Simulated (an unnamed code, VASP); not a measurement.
# Cross-check of SiSe2 between VASP and the unnamed code, part 2 of 2

Wanted: the spread between two codes on one cell, functional and k mesh. The cell is taken from a series of runs on this material, whose earlier steps may have relaxed, scaled, displaced or heated it; both programs get it as it stands.

VASP 6.6.1 and the unnamed code.

So far: The starting structure; the unnamed code: zone-centre phonons, PBE.

## (3) VASP: zone-centre phonons, PBE

Level of this step: PBE; plane waves and PAW (Si, Se) (VASP).

The same cell, functional, mesh and smearing now go to VASP, with its own data sets.

Lines of VASP's logs that name or quote its potential files are left out.

INCAR

```
SYSTEM = SiSe2
PREC = Accurate
ENCUT = 500
EDIFF = 1E-08
NELM = 120
ISMEAR = 1
SIGMA = 0.2
LREAL = .FALSE.
ALGO = Normal
GGA = PE
NBANDS = 14
LORBIT = 11
LWAVE = .FALSE.
LCHARG = .FALSE.
ISIF = 2
IBRION = 8
LASPH = .TRUE.
GGA_COMPAT = .FALSE.
NELMDL = -8
KPAR = 2
```

POSCAR

```
SiSe2
1.0
    3.5733502506      0.0000000000      0.0000000000
   -1.7866751253      2.9755885516      0.0000000000
    0.0000000000      0.0000000000     30.4600000000
Si Se
1 2
Direct
    0.3336204864      0.6672409727      0.3282994091
    0.6665230902      0.3330461803      0.3804187579
    0.6665230902      0.3330461803      0.2761800603
```

KPOINTS

```
Automatic mesh
0
Gamma
15 15 1
0 0 0
```

The projector-augmented-wave data sets are Si and Se (PBE family, release 64).

On the command line:

```console
$ mpirun -np 2 vasp_std
```

Numbers of over 12 decimals in the logs are rounded to 6 here.

What it wrote:

```text
[banner, memory and clock lines left out]
running    2 mpi-ranks, on    1 nodes
 distrk:  each k-point on    1 cores,    2 groups
 distr:  one band on    1 cores,    1 groups

 POSCAR found type information on POSCAR SiSe
 POSCAR found :  2 types and       3 ions
 LDA part: xc-table for (Slater+PW92), standard interpolation
 POSCAR, INCAR and KPOINTS ok, starting setup
 FFT: planning ... GRIDC
 FFT: planning ... GRID_SOFT
 FFT: planning ... GRID
 WAVECAR not read
 entering main loop
       N       E                     dE             d eps       ncg     rms          rms(c)
DAV:   1     0.117683401033E+03    0.11768E+03   -0.44557E+03  1792   0.745E+02
DAV:   2     0.199613157510E+01   -0.11569E+03   -0.10740E+03  3044   0.131E+02
DAV:   3    -0.119420455301E+02   -0.13938E+02   -0.13652E+02  2386   0.593E+01
DAV:   4    -0.123242905536E+02   -0.38225E+00   -0.37754E+00  2424   0.117E+01
DAV:   5    -0.123322527275E+02   -0.79622E-02   -0.79487E-02  2318   0.169E+00
DAV:   6    -0.123325117274E+02   -0.25900E-03   -0.25898E-03  2456   0.323E-01
DAV:   7    -0.123325212974E+02   -0.95700E-05   -0.95701E-05  2478   0.549E-02
DAV:   8    -0.123325216867E+02   -0.38926E-06   -0.38889E-06  2670   0.108E-02    0.526E+00
DAV:   9    -0.121894666895E+02    0.14305E+00   -0.15417E-01  2134   0.222E+00    0.313E+00
DAV:  10    -0.121631943764E+02    0.26272E-01   -0.11924E-01  2296   0.194E+00    0.414E-01
DAV:  11    -0.121629936323E+02    0.20074E-03   -0.91428E-03  2266   0.587E-01    0.295E-01
DAV:  12    -0.121630134620E+02   -0.19830E-04   -0.81189E-04  2524   0.184E-01    0.106E-01
DAV:  13    -0.121630626199E+02   -0.49158E-04   -0.16196E-04  2370   0.793E-02    0.353E-02
DAV:  14    -0.121631028434E+02   -0.40223E-04   -0.52230E-05  2266   0.437E-02    0.147E-02
[...]
DAV:  21    -0.121632310253E+02   -0.15798E-05   -0.15359E-08  2216   0.405E-04    0.320E-04
DAV:  22    -0.121632327670E+02   -0.17418E-05   -0.19637E-08  2168   0.465E-04    0.122E-04
DAV:  23    -0.121632331387E+02   -0.37169E-06   -0.88884E-09  2048   0.260E-04    0.136E-04
DAV:  24    -0.121632334998E+02   -0.36111E-06   -0.54230E-10  1814   0.150E-04    0.672E-05
DAV:  25    -0.121632336723E+02   -0.17244E-06    0.24376E-10  1706   0.950E-05    0.573E-05
DAV:  26    -0.121632337890E+02   -0.11675E-06    0.41745E-10  1676   0.709E-05    0.754E-06
DAV:  27    -0.121632338120E+02   -0.22959E-07    0.10473E-09  1748   0.350E-05    0.556E-06
DAV:  28    -0.121632338179E+02   -0.58940E-08    0.11702E-09  1538   0.183E-05
   1 F= -.12163234E+02 E0= -.12163276E+02  d E =0.128031E-03
 Linear response reoptimize wavefunctions to high precision
DAV:   1    -0.121632338202E+02   -0.23576E-08    0.11885E-09  1598   0.113E-05
DAV:   2    -0.121632338202E+02   -0.13642E-11    0.11986E-09  1688   0.511E-06
DAV:   3    -0.121632338202E+02    0.15461E-10    0.11980E-09  1550   0.221E-06
 Linear response DOF=           6
 Linear response progress:
  Degree of freedom:   1/  6
       N       E                     dE             d eps       ncg     rms          rms(c)
RMM:   1    -0.162982488118E-01   -0.16298E-01    0.48447E-03  7506   0.797E-01
RMM:   2    -0.145940637259E-01    0.17042E-02   -0.10534E-03  5137   0.195E-01    0.676E-02
RMM:   3    -0.145552153777E-01    0.38848E-04   -0.37195E-05  5190   0.381E-02    0.400E-02
RMM:   4    -0.145237436976E-01    0.31472E-04   -0.19013E-05  5101   0.303E-02    0.423E-03
RMM:   5    -0.145040139965E-01    0.19730E-04   -0.76865E-07  5429   0.565E-03    0.165E-03
RMM:   6    -0.144953179202E-01    0.86961E-05   -0.13436E-07  5585   0.198E-03    0.553E-04
RMM:   7    -0.144960582538E-01   -0.74033E-06   -0.15811E-08  5481   0.738E-04    0.985E-05
RMM:   8    -0.144959395556E-01    0.11870E-06    0.23820E-09  5705   0.147E-04    0.321E-05
RMM:   9    -0.144960599575E-01   -0.12040E-06    0.16746E-09  5627   0.717E-05    0.655E-06
RMM:  10    -0.144960366619E-01    0.23296E-07    0.17709E-09  5793   0.211E-05    0.359E-06
RMM:  11    -0.144960411529E-01   -0.44911E-08   -0.18421E-09  5627   0.160E-05    0.738E-07
 first order change of Fermi-energy   0.18044E-03
 force on displaced ion       1 direction 1 :  -2.478  -0.001   0.000
 Linear response progress:
  Degree of freedom:   2/  6
       N       E                     dE             d eps       ncg     rms          rms(c)
RMM:   1    -0.160626458357E-01   -0.16063E-01    0.53035E-03  4241   0.797E-01
RMM:   2    -0.143641976228E-01    0.16984E-02   -0.10672E-03  2905   0.196E-01    0.685E-02
RMM:   3    -0.143257007371E-01    0.38497E-04   -0.39140E-05  2898   0.380E-02    0.403E-02
RMM:   4    -0.142942157834E-01    0.31485E-04   -0.18926E-05  2941   0.295E-02    0.444E-03
RMM:   5    -0.142779404499E-01    0.16275E-04   -0.77621E-07  3133   0.545E-03    0.182E-03
RMM:   6    -0.142680780404E-01    0.98624E-05   -0.19319E-07  3121   0.226E-03    0.532E-04
RMM:   7    -0.142684789876E-01   -0.40095E-06   -0.19317E-08  3144   0.734E-04    0.149E-04
RMM:   8    -0.142685095706E-01   -0.30583E-07   -0.16871E-09  3235   0.182E-04    0.370E-05
RMM:   9    -0.142686428089E-01   -0.13324E-06   -0.49168E-10  3171   0.865E-05    0.127E-05
RMM:  10    -0.142686325101E-01    0.10299E-07   -0.46080E-10  3291   0.328E-05    0.846E-06
RMM:  11    -0.142686161281E-01    0.16382E-07   -0.72199E-10  3229   0.501E-05    0.523E-06
RMM:  12    -0.142686159920E-01    0.13605E-09   -0.77908E-10  3407   0.240E-05    0.290E-06
 first order change of Fermi-energy   0.25547E-01
 force on displaced ion       1 direction 2 :   0.000  -3.576   0.000
 Linear response progress:
  Degree of freedom:   3/  6
       N       E                     dE             d eps       ncg     rms          rms(c)
RMM:   1    -0.335760568768E-01   -0.33576E-01    0.67018E-02  4625   0.102E+00
RMM:   2    -0.318174172081E-01    0.17586E-02   -0.21360E-03  2945   0.304E-01    0.116E-01
RMM:   3    -0.313423494417E-01    0.47507E-03   -0.54736E-04  3236   0.846E-02    0.788E-02
RMM:   4    -0.311342492463E-01    0.20810E-03   -0.10504E-04  3024   0.481E-02    0.431E-02
RMM:   5    -0.310226891533E-01    0.11156E-03   -0.67084E-05  3155   0.419E-02    0.919E-03
RMM:   6    -0.310412717495E-01   -0.18583E-04   -0.21983E-06  3163   0.875E-03    0.411E-03
RMM:   7    -0.310591632594E-01   -0.17892E-04    0.52680E-07  3153   0.416E-03    0.604E-04
RMM:   8    -0.310594030908E-01   -0.23983E-06    0.13910E-07  3251   0.114E-03    0.319E-04
RMM:   9    -0.310590779612E-01    0.32513E-06   -0.19794E-08  3276   0.735E-04    0.106E-04
RMM:  10    -0.310593764079E-01   -0.29845E-06    0.17160E-08  3253   0.345E-04    0.692E-05
RMM:  11    -0.310593193037E-01    0.57104E-07   -0.61327E-09  3393   0.381E-04    0.467E-05
RMM:  12    -0.310592151985E-01    0.10411E-06   -0.10840E-08  3417   0.133E-04    0.148E-05
RMM:  13    -0.310592723460E-01   -0.57147E-07   -0.24716E-09  3427   0.812E-05    0.195E-05
RMM:  14    -0.310592416033E-01    0.30743E-07    0.25128E-08  3389   0.407E-05    0.961E-06
RMM:  15    -0.310592490397E-01   -0.74363E-08    0.14899E-08  3396   0.309E-05    0.276E-06
 first order change of Fermi-energy  -0.80995E-05
 force on displaced ion       1 direction 3 :   0.000   0.001 -10.983
 Linear response progress:
  Degree of freedom:   4/  6
       N       E                     dE             d eps       ncg     rms          rms(c)
RMM:   1    -0.747385129786E-01   -0.74739E-01    0.53507E-02  7422   0.158E+00
RMM:   2    -0.749896611464E-01   -0.25115E-03   -0.25197E-03  5056   0.298E-01    0.102E-01
RMM:   3    -0.752477439332E-01   -0.25808E-03   -0.13176E-04  5159   0.652E-02    0.558E-02
RMM:   4    -0.756867933197E-01   -0.43905E-03   -0.70381E-05  5198   0.469E-02    0.751E-03
RMM:   5    -0.756730955675E-01    0.13698E-04   -0.30652E-06  5522   0.998E-03    0.245E-03
RMM:   6    -0.756738580277E-01   -0.76246E-06   -0.94408E-08  5707   0.196E-03    0.116E-03
RMM:   7    -0.756822417568E-01   -0.83837E-05   -0.28481E-08  5330   0.101E-03    0.240E-04
RMM:   8    -0.756841998100E-01   -0.19581E-05    0.14593E-08  5759   0.343E-04    0.620E-05
RMM:   9    -0.756839876716E-01    0.21214E-06    0.42601E-08  5630   0.137E-04    0.183E-05
RMM:  10    -0.756841050975E-01   -0.11743E-06    0.26608E-08  5925   0.474E-05    0.879E-06
RMM:  11    -0.756842205921E-01   -0.11549E-06    0.43315E-09  5634   0.302E-05    0.414E-06
RMM:  12    -0.756842255519E-01   -0.49597E-08    0.14786E-08  5570   0.264E-05    0.539E-07
 first order change of Fermi-energy  -0.40186E-04
 force on displaced ion       2 direction 1 :   1.534  -0.001   0.000
 Linear response progress:
  Degree of freedom:   5/  6
       N       E                     dE             d eps       ncg     rms          rms(c)
RMM:   1    -0.739117831288E-01   -0.73912E-01    0.51341E-02  4180   0.157E+00
RMM:   2    -0.740397795612E-01   -0.12800E-03   -0.24482E-03  2857   0.297E-01    0.100E-01
RMM:   3    -0.742989660231E-01   -0.25919E-03   -0.12375E-04  2957   0.634E-02    0.555E-02
RMM:   4    -0.747328724454E-01   -0.43391E-03   -0.67231E-05  2987   0.456E-02    0.805E-03
RMM:   5    -0.747336895564E-01   -0.81711E-06   -0.29150E-06  3197   0.870E-03    0.473E-03
RMM:   6    -0.747218856574E-01    0.11804E-04   -0.63741E-07  3070   0.443E-03    0.133E-03
RMM:   7    -0.747300703421E-01   -0.81847E-05   -0.31578E-08  3258   0.120E-03    0.372E-04
RMM:   8    -0.747338314483E-01   -0.37611E-05   -0.46757E-10  3011   0.465E-04    0.853E-05
RMM:   9    -0.747342091050E-01   -0.37766E-06   -0.26165E-09  3255   0.180E-04    0.357E-05
RMM:  10    -0.747341834854E-01    0.25620E-07   -0.69918E-09  3289   0.739E-05    0.101E-05
RMM:  11    -0.747343009827E-01   -0.11750E-06   -0.82305E-09  3354   0.367E-05    0.682E-06
RMM:  12    -0.747343126972E-01   -0.11715E-07    0.12345E-08  3338   0.456E-05    0.448E-06
RMM:  13    -0.747343085507E-01    0.41465E-08    0.15063E-08  3475   0.356E-05    0.189E-06
 first order change of Fermi-energy  -0.13227E-01
 force on displaced ion       2 direction 2 :  -0.000   0.994  -0.274
 Linear response progress:
  Degree of freedom:   6/  6
       N       E                     dE             d eps       ncg     rms          rms(c)
RMM:   1    -0.123724483998E+00   -0.12372E+00    0.60434E-02  3994   0.158E+00
RMM:   2    -0.121614935495E+00    0.21095E-02   -0.31861E-03  2931   0.330E-01    0.109E-01
RMM:   3    -0.121391037391E+00    0.22390E-03   -0.24489E-04  3198   0.786E-02    0.589E-02
RMM:   4    -0.121318015315E+00    0.73022E-04   -0.73322E-05  3070   0.389E-02    0.342E-02
RMM:   5    -0.121315881947E+00    0.21334E-05   -0.22961E-05  3219   0.252E-02    0.747E-03
RMM:   6    -0.121337168936E+00   -0.21287E-04   -0.78387E-07  3208   0.485E-03    0.231E-03
RMM:   7    -0.121344620222E+00   -0.74513E-05   -0.23404E-07  3223   0.235E-03    0.726E-04
RMM:   8    -0.121345159825E+00   -0.53960E-06   -0.73013E-08  3206   0.972E-04    0.386E-04
RMM:   9    -0.121348742200E+00   -0.35824E-05   -0.13347E-07  3266   0.113E-03    0.214E-04
RMM:  10    -0.121352517605E+00   -0.37754E-05   -0.11928E-07  3328   0.866E-04    0.956E-05
RMM:  11    -0.121353117986E+00   -0.60038E-06   -0.33622E-08  3410   0.412E-04    0.581E-05
RMM:  12    -0.121353182050E+00   -0.64064E-07    0.59638E-09  3485   0.323E-04    0.283E-05
RMM:  13    -0.121353315869E+00   -0.13382E-06    0.65442E-08  3478   0.155E-04    0.150E-05
RMM:  14    -0.121353396446E+00   -0.80576E-07    0.57582E-08  3521   0.119E-04    0.855E-06
RMM:  15    -0.121353403514E+00   -0.70681E-08   -0.39753E-08  3509   0.790E-05    0.460E-06
 first order change of Fermi-energy   0.33352E+00
 force on displaced ion       2 direction 3 :   0.000  -0.280  -9.998
 Linear response finished
```

OUTCAR, selected parts (step 3):

```text
ion  position               nearest neighbor table
   1  0.334  0.667  0.328-   3 2.54   2 2.54   3 2.59   3 2.59   2 2.59   2 2.59
   2  0.667  0.333  0.380-   1 2.54   1 2.59   1 2.59
   3  0.667  0.333  0.276-   1 2.54   1 2.59   1 2.59

  LATTYP: Found a base centered orthorhombic cell.
 ALAT       =     3.5733502506
 B/A-ratio  =     1.6654334688
 C/A-ratio  =     8.5242133751

 Subroutine GETGRP returns: Found  4 space group operations
 (whereof  2 operations were pure point group operations)

The static configuration has the point symmetry C_1h.
 The point group associated with its full space group is C_2v.

 Found     64 irreducible k-points:

   k-points           NKPTS =     64   k-points in BZ     NKDIM =     64   number of bands    NBANDS=     14

   dimension x,y,z NGX =    28 NGY =   28 NGZ =  224
   dimension x,y,z NGXF=    56 NGYF=   56 NGZF=  448

   ENCUT  =  500.0 eV  36.75 Ry    6.06 a.u.   6.52  6.33 55.54*2*pi/ulx,y,z

   NELECT =      16.0000    total number of electrons

 k-points in reciprocal lattice and weights: Automatic mesh
   0.00000000  0.00000000  0.00000000       0.004
   0.06666667  0.00000000  0.00000000       0.018
   0.13333333  0.00000000  0.00000000       0.018
   0.20000000  0.00000000  0.00000000       0.018
   0.26666667  0.00000000  0.00000000       0.018
   0.33333333  0.00000000  0.00000000       0.018
   0.40000000  0.00000000  0.00000000       0.018
   0.46666667  0.00000000  0.00000000       0.018
   0.00000000  0.06666667  0.00000000       0.009
[...]
0.00000000  0.46666667  0.00000000       0.009
   0.06666667  0.46666667  0.00000000       0.009

 average (electrostatic) potential at core
       1 -94.0754       2 -61.6120       3 -61.6120

  Total       -2.0094881     -0.6231015      0.0555168      0.0000000      0.0000000      0.0000000
  in kB       -9.9407159     -3.0824142      0.2746353      0.0000000      0.0000000      0.0000000
  external PRESSURE =      -4.2494983 kB  Pullay stress =       0.0000000 kB

  energy-cutoff  :      500.00
  volume of cell :      323.88
      direct lattice vectors                 reciprocal lattice vectors
     3.573350251  0.000000000  0.000000000     0.279849421  0.168033984  0.000000000
    -1.786675125  2.975588552  0.000000000     0.000000000  0.336067969  0.000000000
     0.000000000  0.000000000 30.460000000     0.000000000  0.000000000  0.032829941

 POSITION                                       TOTAL-FORCE (eV/Angst)
 -----------------------------------------------------------------------------------
      0.00000      1.98543     10.00000        -0.000000     -0.001884      0.000000
      1.78668      0.99101     11.58756         0.000000      0.000942      0.018997
      1.78668      0.99101      8.41244         0.000000      0.000942     -0.018997
 -----------------------------------------------------------------------------------
    total drift:                                0.000000     -0.000133     -0.000004

 Eigenvectors and eigenvalues of the dynamical matrix
 ----------------------------------------------------

   1 f  =   10.610622 THz    66.668506 2PiTHz  353.932261 cm-1    43.881988 meV
             X         Y         Z           dx          dy          dz
      0.000000  1.985435 10.000000    -0.000000   -0.000000    0.921370
      1.786675  0.991008 11.587555     0.000000   -0.009616   -0.274675
      1.786675  0.991008  8.412445     0.000000    0.009616   -0.274675

   2 f  =    6.761949 THz    42.486580 2PiTHz  225.554346 cm-1    27.965162 meV
             X         Y         Z           dx          dy          dz
      0.000000  1.985435 10.000000    -0.000000    0.265469   -0.000000
      1.786675  0.991008 11.587555     0.000000   -0.079079   -0.677133
      1.786675  0.991008  8.412445     0.000000   -0.079079    0.677133

   3 f  =    5.986176 THz    37.612254 2PiTHz  199.677344 cm-1    24.756824 meV
             X         Y         Z           dx          dy          dz
      0.000000  1.985435 10.000000    -0.000000    0.882319    0.000000
      1.786675  0.991008 11.587555     0.000000   -0.263185    0.203692
      1.786675  0.991008  8.412445     0.000000   -0.263185   -0.203692

   4 f  =    5.038979 THz    31.660840 2PiTHz  168.082255 cm-1    20.839534 meV
             X         Y         Z           dx          dy          dz
      0.000000  1.985435 10.000000     0.921513    0.000000    0.000000
      1.786675  0.991008 11.587555    -0.274603    0.000000    0.000000
      1.786675  0.991008  8.412445    -0.274603    0.000000    0.000000

   5 f  =    0.001089 THz     0.006844 2PiTHz    0.036334 cm-1     0.004505 meV
             X         Y         Z           dx          dy          dz
      0.000000  1.985435 10.000000     0.000000    0.000000   -0.388491
      1.786675  0.991008 11.587555     0.000000   -0.000311   -0.651565
      1.786675  0.991008  8.412445     0.000000    0.000311   -0.651565

   6 f/i=    0.000961 THz     0.006037 2PiTHz    0.032048 cm-1     0.003973 meV
             X         Y         Z           dx          dy          dz
      0.000000  1.985435 10.000000    -0.000000    0.388639    0.000000
      1.786675  0.991008 11.587555    -0.000000    0.651521    0.000094
      1.786675  0.991008  8.412445    -0.000000    0.651521   -0.000094

   7 f/i=    0.001247 THz     0.007833 2PiTHz    0.041582 cm-1     0.005155 meV
             X         Y         Z           dx          dy          dz
      0.000000  1.985435 10.000000     0.388347    0.000000    0.000000
      1.786675  0.991008 11.587555     0.651608    0.000000    0.000000
      1.786675  0.991008  8.412445     0.651608    0.000000    0.000000

   8 f/i=    3.422777 THz    21.505945 2PiTHz  114.171565 cm-1    14.155464 meV
             X         Y         Z           dx          dy          dz
      0.000000  1.985435 10.000000     0.000000    0.000000   -0.012360
      1.786675  0.991008 11.587555     0.000000   -0.707041    0.004022
      1.786675  0.991008  8.412445    -0.000000    0.707041    0.004022

   9 f/i=    3.650274 THz    22.935345 2PiTHz  121.760020 cm-1    15.096312 meV
             X         Y         Z           dx          dy          dz
      0.000000  1.985435 10.000000    -0.000000    0.000000    0.000000
      1.786675  0.991008 11.587555    -0.707107   -0.000000    0.000000
      1.786675  0.991008  8.412445     0.707107    0.000000    0.000000

 ELASTIC MODULI CONTR FROM IONIC RELAXATION (kBar)
 Direction    XX          YY          ZZ          XY          YZ          ZX
 --------------------------------------------------------------------------------
 XX          -3.0180     -1.7001    -21.9647      0.0000      0.0000      0.0000
 YY          -1.7001     -0.9775    -14.3674      0.0000      0.0000      0.0000
 ZZ         -21.9647    -14.3674   -361.6521      0.0000     -0.0000     -0.0000
 XY           0.0000      0.0000      0.0000     -1.2605      0.0000     -0.0000
 YZ           0.0000      0.0000     -0.0000      0.0000     -0.1190     -0.0000
 ZX           0.0000      0.0000     -0.0000     -0.0000     -0.0000     -0.0000
 --------------------------------------------------------------------------------
```

## (4) Side by side

Known differences besides the potentials themselves: the unnamed code cuts the interaction across the vacuum, VASP repeats the sheet without a dipole correction; the data sets hold 36 valence electrons in the unnamed code (on its PAW soft_1 files) and 16 in VASP; the cutoff is 420 eV in the unnamed code and 500 eV in VASP. Total energies have different zeros and are not compared.

The two programs side by side:

```
                                              quantity  unnamed   VASP  difference
optical mode 1 (imaginary, printed as negative) (cm⁻¹)  -121.6  -121.8        +0.2
optical mode 2 (imaginary, printed as negative) (cm⁻¹)  -114.2  -114.2         0.0
                                 optical mode 3 (cm⁻¹)   166.9   168.1     -0.70 %
                                 optical mode 4 (cm⁻¹)   198.9   199.7     -0.41 %
                                 optical mode 5 (cm⁻¹)   224.9   225.6     -0.30 %
                                 optical mode 6 (cm⁻¹)   354.2   353.9     +0.07 %
```

Modes are paired by rising frequency, not by their patterns, so a pair may set unlike modes beside each other; they are those without the splitting of longitudinal modes. Where the cell holds vacuum, a pressure given here is an average over it and none of the material.

## (5) Outcome

```json
{
  "r.m.s. difference of the optical zone-centre modes, each program's sorted by frequency (zone-centre phonons, PBE)": "0.66 cm⁻¹",
  "difference in optical mode 3 (zone-centre phonons, PBE)": "-0.7 %"
}
```

The r.m.s. difference of the optical zone-centre modes, each program's sorted by frequency is 0.66 cm⁻¹ (zone-centre phonons, PBE). The data sets hold unlike numbers of valence electrons (36 in the unnamed code and 16 in VASP), so part of the differences may come from the potentials. Among the rows given in per cent, the largest difference of the zone-centre phonons, PBE pair is in optical mode 3, -0.7 %. Such differences can come from data sets, numerical settings and the points named under the comparisons, not from the functional's error against experiment.

[Lines on the potential files, build, host, timing and source positions are cut from VASP's logs without a mark.]

[Logs are printed without paths, hosts, clocks, repeated set-up lines and the standing remarks that a program may print on its own settings, such as how far it seeks lower states.]

[Hosts, paths, dates, database ids (printed as entryN), source tags and the programs' standing remarks are cut or masked in the printed files.]

[VASP runs that did not converge can be left out without a line of their own.]
